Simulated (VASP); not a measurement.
Given:

```yaml
crystal:
  lattice:
    - [0.00000, 2.78713, 2.78713]
    - [2.78713, 0.00000, 2.78713]
    - [2.78713, 2.78713, 0.00000]
  atoms:
    - { symbol: Ge, position: [0.00000, 0.00000, 0.00000] }
    - { symbol: Ge, position: [0.25000, 0.25000, 0.25000] }
```

Computed with revTPSS meta-GGA, VASP's PBE PAW potentials (set 64) (plane waves; VASP). Run with 520 eV cut-off, 9×9×9 Γ-centred mesh, tetrahedra with Blöchl corrections, potentials Ge_d.

**Question.** Tabulate the total density of states (states/eV per cell) against energy (eV; zero at the valence-band maximum or, without a gap, the Fermi level).

**Answer.** 
(E (eV), DOS (states/eV)): (-9.97, 0.58); (-9.37, 0.06); (-8.77, 0.13); (-8.29, 0.56); (-7.69, 1.11); (-7.09, 0.50); (-6.49, 0.35); (-5.89, 0.25); (-5.41, 0.20); (-4.81, 0.14); (-4.21, 1.05); (-3.61, 1.13); (-3.01, 1.39); (-2.53, 1.27); (-1.93, 1.13); (-1.33, 0.67); (-0.73, 0.24); (-0.25, 0.06); (0.35, 0.00); (0.95, 0.42); (1.55, 1.39); (2.15, 1.39); (2.63, 0.59); (3.23, 0.84); (3.83, 1.36)
Within 2 eV below the valence-band maximum the largest weight inside VASP's projection spheres is Ge p.

The compound is Ge in the diamond structure. It was relaxed first with these settings, which gave a cell clearly smaller than that of real germanium. It is also smaller than revTPSS usually gives for germanium, so the shrinkage shouldn't be read as a trait of the functional. The curve belongs to this compressed cell, whose gap is wider than the same functional would give at the measured lattice constant.
